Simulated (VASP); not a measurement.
# Al in VASP: a series of runs, part 2 of 2

VASP 6.6.1.

### Step 4. Single point, PBE

The input, INCAR:

```
PREC = Accurate
ENCUT = 520
EDIFF = 1E-6
ISMEAR = -1
SIGMA = 0.05
LREAL = Auto
LASPH = True
NELM = 100
ALGO = Normal
ISIF = 2
LWAVE = False
LCHARG = False
GGA = PE
NBANDS = 54
```

The input, KPOINTS:

```
Automatic mesh
0
Gamma
  2 1 1
```

The input, POSCAR:

```
Al
1.0
    5.7275650000      0.0000000000      0.0000000000
    0.0000000000      8.5913470000      0.0000000000
    0.0000000000      0.0000000000     18.0750000000
Al
24
Direct
    0.2500015277      0.1666676948      0.0553250346
    0.7500045831      0.1666676948      0.0553250346
    0.2500015277      0.5000030845      0.0553250346
    0.7500045831      0.5000030845      0.0553250346
    0.2500015277      0.8333384742      0.0553250346
    0.7500045831      0.8333384742      0.0553250346
    0.0149452691      0.0122681577      0.1787773167
    0.4949049029      0.0174245086      0.1817648686
    0.0035268041      0.3597689629      0.1777150761
    0.5166418888      0.3435433349      0.1790982019
   -0.0014142135      0.6689055861      0.1759557400
    0.5037393727      0.6679627770      0.1800719225
    0.2879059426      0.1845577882      0.2941355463
    0.7679004952      0.1828816832      0.2857206086
    0.2951166857      0.5093031395      0.2937538036
    0.7736795654      0.5055784617      0.3013278008
    0.2646499865      0.8472827369      0.2923540802
    0.7830552774      0.8447220209      0.2959889350
    0.0246352508      0.0348257380      0.4022683264
    0.5240621451      0.0267478429      0.3973278008
    0.0707455961      0.3509694114      0.4091396957
    0.5557859230      0.3540539103      0.4167413555
    0.0281271361      0.6745042425      0.4170235131
    0.5307665648      0.7045111785      0.4124149378
```

Potentials or basis: VASP PAW PBE potentials, release 64 (Al).

Command:

```console
> cat potpaw_PBE.64/Al/POTCAR > POTCAR
> mpirun -np 1 vasp_std > vasp.out
```

OUTCAR:

```text
PREC = Accurate
   ENCUT = 520
   EDIFF = 1E-6
   ISMEAR = -1
   LREAL = Auto
   LASPH = True
   NELM = 100
   ISIF = 2
   GGA = PE

 ion  position               nearest neighbor table
   1  0.250  0.167  0.055-   5 2.86   2 2.86   2 2.86   3 2.86   7 2.92   8 2.97   9 3.10  10 3.11

   2  0.750  0.167  0.055-   6 2.86   1 2.86   1 2.86   4 2.86   8 3.00   7 3.01  10 3.02   9 3.12

   3  0.250  0.500  0.055-   4 2.86   4 2.86   5 2.86   1 2.86   9 2.89  11 2.99  10 3.02  12 3.05
[... 39 lines left out ...]
  23  0.028  0.675  0.417-  21 2.79  24 2.86  24 2.89  16 2.93  18 2.98  17 3.02  15 3.05  19 3.11

  24  0.531  0.705  0.412-  20 2.78  18 2.82  23 2.86  23 2.89  17 2.92  16 2.98  22 3.02  15 3.04

  LATTYP: Found a simple orthorhombic cell.
 ALAT       =     5.7275650000
 B/A-ratio  =     1.4999999127
 C/A-ratio  =     3.1557913354

  Lattice vectors:

 A1 = (   5.7275650000,   0.0000000000,   0.0000000000)
 A2 = (   0.0000000000,   8.5913470000,   0.0000000000)
[... 209 lines left out ...]
      4      -6.9006      2.00000
      5      -5.8171      2.00000
      6      -5.7265      2.00000
[... 40 lines left out ...]
     47       3.1904      0.00000
     48       3.2171      0.00000

 k-point     2 :       0.5000    0.0000    0.0000
  band No.  band energies     occupation
      1      -7.9363      2.00000
      2      -7.7782      2.00000
      3      -6.5473      2.00000
      4      -6.5381      2.00000
      5      -6.0156      2.00000
      6      -5.8903      2.00000
[... 40 lines left out ...]
     47       2.9117      0.00000
     48       3.0024      0.00000
 [bands above 48 left out]

------------------------ aborting loop because EDIFF is reached ----------------------------------------

  FORCE on cell =-STRESS in cart. coord.  units (eV):
  Direction    XX          YY          ZZ          XY          YZ          ZX
  --------------------------------------------------------------------------------------
  -------------------------------------------------------------------------------------
  Total      -23.8549602      6.9872935    -12.4732267      0.5473341     -1.2842081     -0.6678426
  in kB      -42.9714181     12.5866447    -22.4687962      0.9859468     -2.3133237     -1.2030263
  external PRESSURE =     -17.6178565 kB  Pullay stress =       0.0000000 kB

 VOLUME and BASIS-vectors are now :
 -----------------------------------------------------------------------------
  energy-cutoff  :      520.00
  volume of cell :      889.43
      direct lattice vectors                 reciprocal lattice vectors
     5.727565000  0.000000000  0.000000000     0.174594265  0.000000000  0.000000000
     0.000000000  8.591347000  0.000000000     0.000000000  0.116396183  0.000000000
     0.000000000  0.000000000 18.075000000     0.000000000  0.000000000  0.055325035

 POSITION                                       TOTAL-FORCE (eV/Angst)
 -----------------------------------------------------------------------------------
      1.43190      1.43190      1.00000        -0.005202     -0.003884      0.458180
      4.29570      1.43190      1.00000        -0.039604      0.088008      0.384012
      1.43190      4.29570      1.00000        -0.020582      0.060701      0.495339
      4.29570      4.29570      1.00000        -0.041827      0.065640      0.439015
      1.43190      7.15950      1.00000        -0.028106      0.043384      0.480796
      4.29570      7.15950      1.00000        -0.017841     -0.053751      0.550740
[... 16 lines left out ...]
      0.16110      5.79490      7.53770         0.145675      0.104269     -0.415157
      3.04000      6.05270      7.45440        -0.123153     -0.146009     -0.267768
 -----------------------------------------------------------------------------------
    total drift:                               -0.007435      0.002038     -0.003422

  FREE ENERGIE OF THE ION-ELECTRON SYSTEM (eV)
  ---------------------------------------------------
  free  energy   TOTEN  =       -82.0288476213 eV

  energy  without entropy=      -81.8337690635  energy(sigma->0) =      -81.93130834
```

It took 4 min on 1 thread of Intel Xeon 6975P-C, shared host; peak memory 0.76 GiB.

What came out:

```
Free energy            : -82.0288 eV
Largest force          : 0.749 eV/Å
Band gap on the k mesh : zero (bands 36 and 37 overlap by 0.09 eV)
```

Forces on the atoms (eV/Å):
```
Al  -0.005 -0.004  0.458
Al  -0.040  0.088  0.384
Al  -0.021  0.061  0.495
Al  -0.042  0.066  0.439
Al  -0.028  0.043  0.481
Al  -0.018 -0.054  0.551
Al  -0.166 -0.001 -0.168
Al   0.403 -0.437 -0.455
Al   0.299 -0.684 -0.054
Al  -0.198 -0.069 -0.359
Al   0.112  0.460  0.029
Al   0.142  0.443 -0.200
Al  -0.560  0.284 -0.266
Al   0.371 -0.030  0.215
Al  -0.492  0.212  0.146
Al   0.365  0.416 -0.285
Al   0.152 -0.207  0.105
Al  -0.225 -0.052 -0.264
Al  -0.088 -0.251 -0.139
Al   0.216 -0.169  0.078
Al  -0.218  0.040 -0.223
Al   0.016 -0.114 -0.285
Al   0.146  0.104 -0.415
Al  -0.123 -0.146 -0.268
```

Caveat: the k points lie up to 0.73 Å⁻¹ apart.

### Step 5. Single point, PBE

The input, INCAR:

```
PREC = Accurate ; ENCUT = 520
EDIFF = 1E-7 ; ISMEAR = -1
SIGMA = 0.05 ; LREAL = Auto
LASPH = True ; NELM = 60
ALGO = Normal ; ISIF = 2
LWAVE = False ; LCHARG = False
GGA = PE ; NBANDS = 54
```

The input, KPOINTS:

```
regular mesh
0
Gamma
  2 1 1
```

The input, POSCAR:

```
Al
1.0
    5.7275650000      0.0000000000      0.0000000000
    0.0000000000      8.5913470000      0.0000000000
    0.0000000000      0.0000000000     18.0750000000
Al
24
Direct
    0.2500015277      0.1666676948      0.0553250346
    0.7500045831      0.1666676948      0.0553250346
    0.2500015277      0.5000030845      0.0553250346
    0.7500045831      0.5000030845      0.0553250346
    0.2500015277      0.8333384742      0.0553250346
    0.7500045831      0.8333384742      0.0553250346
   -0.0017284832      0.0102079453      0.1663015214
    0.5176894544      0.0023861218      0.1709488243
   -0.0037537767      0.3424026523      0.1623513140
    0.5156990798      0.3414365640      0.1659142462
    0.0483626113      0.6692547746      0.1564094053
    0.5105485490      0.6570448150      0.1587219917
    0.4484453690      0.1755487236      0.3109100968
    0.8949352823      0.1684601961      0.3002323651
    0.2277407589      0.4684713584      0.2852890733
    0.7133747064      0.4932288266      0.2836237898
    0.3705937864      0.7903300844      0.3010124481
    0.8770742890      0.7820310366      0.2868990318
    0.1788892837     -0.0016295466      0.3943845090
    0.6699531127     -0.0826412901      0.3967413555
    0.1494876095      0.3140369025      0.4124702628
    0.7049418034      0.3026766350      0.4351590595
    0.0445739158      0.6305879625      0.4194190871
    0.5271350041      0.6199842702      0.4395518672
```

Command:

```console
> cat potpaw_PBE.64/Al/POTCAR > POTCAR
> mpirun -np 1 vasp_std > vasp.out
```

It took 4.6 min on 1 thread of Intel Xeon 6975P-C, shared host; peak memory 0.79 GiB.

It converged, with:

- Free energy: -80.6272 eV
- Largest force: 1.230 eV/Å
- Band gap on the k mesh: zero (bands 36 and 37 overlap by 0.01 eV)

Forces on the atoms (eV/Å):
```
Al   0.143  0.057  0.219
Al  -0.097  0.149  0.096
Al   0.179 -0.348 -0.082
Al   0.167 -0.132  0.161
Al   0.273  0.461 -0.202
Al   0.018  0.130  0.184
Al   0.348 -0.237  0.176
Al  -0.308 -0.052  0.094
Al   0.198 -0.345  0.276
Al  -0.407 -0.717  0.034
Al  -0.914  0.123  0.813
Al   0.377  0.747  0.611
Al  -0.516  0.043 -0.353
Al   0.616 -0.060 -0.402
Al  -0.237  0.272 -0.102
Al   0.235 -0.290  0.328
Al  -0.017 -0.432 -0.567
Al   0.245  0.278 -0.292
Al  -0.470 -0.384 -0.046
Al   0.142  0.586  0.222
Al   0.834  0.134  0.242
Al  -0.790  0.247 -0.395
Al  -0.020  0.007 -0.363
Al   0.002 -0.237 -0.655
```

Levels at points of the mesh, in eV from the Fermi level:
```csv
k point,band 34,band 35,band 36,band 37,band 38,band 39
"(0.00, 0.00, 0.00)",-0.45,-0.32,-0.25,-0.02,0.02,0.27
"(0.50, 0.00, 0.00)",-0.08,-0.04,-0.01,0.58,0.71,0.89
```

Caveat: the k points lie up to 0.73 Å⁻¹ apart; the atoms stand as in a frame of molecular dynamics.

### Step 6. Summary

```csv
cell,gap on the mesh (eV),largest force (eV/Å)
"as given, atomic positions A",none,1.64
"as given, atomic positions B",-,1.10
"as given, atomic positions C",none,0.75
"as given, atomic positions D",none,1.23
```

Alike in all rows: task single point; level PBE; potentials or basis VASP PAW PBE potentials, release 64 (Al); no spin polarisation; k mesh 2 × 1 × 1; cutoff (eV) 520; smearing fermi-dirac 0.05 eV.

Caveats: all runs use coarse meshes; the atoms stand as in a frame of molecular dynamics (at least some runs).

Total energies depend on the potentials used, so only differences within one code and one set of settings carry meaning.
